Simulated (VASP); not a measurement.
Mg (hcp) is relaxed at rising pressure, each step from the one before. Symmetry mostly holds the structure type, and other phases were not tried. The mesh follows the cell, and a change of mesh leaves a small step in the series.

Here is the system:

Mg is taken in the hexagonal space group P6₃/mmc (No. 194), the hcp (Mg type) structure, Pearson symbol hP2. Cell: a = 3.128 Å, b = 3.128 Å, c = 5.063 Å, α = 90.00°, β = 90.00°, γ = 120.00°. Mg on 2c is surrounded by 12 Mg at 3.109–3.128 Å (anticuboctahedral). (Neighbours: up to the widest gap in distance over summed covalent radii, below 1.35, at either atom.)

Computed with LDA (Ceperley-Alder, Perdew-Zunger), VASP's LDA PAW potentials (set 64) (plane waves; VASP). Run with 500 eV cut-off, 13×13×7 Γ-centred mesh, first-order Methfessel-Paxton smearing of 0.10 eV, potentials Mg.

```
P (GPa)  V (Å³/atom)  H − H(0) (eV/atom)  space group  gap on the mesh (eV)   k-mesh
-------  -----------  ------------------  -----------  --------------------  -------
0              21.45               0.000     P6_3/mmc                  0.00  13×13×7
5              19.40               0.627     P6_3/mmc                  0.00  14×14×8
10             18.03               1.210     P6_3/mmc                  0.00  14×14×8
20             16.20               2.276     P6_3/mmc                  0.00  15×15×8
30             14.98               3.246     P6_3/mmc                  0.00  15×15×8
45             13.67               4.584     P6_3/mmc                  0.00  15×15×9
```

Pressures at which the relaxation failed are left out.
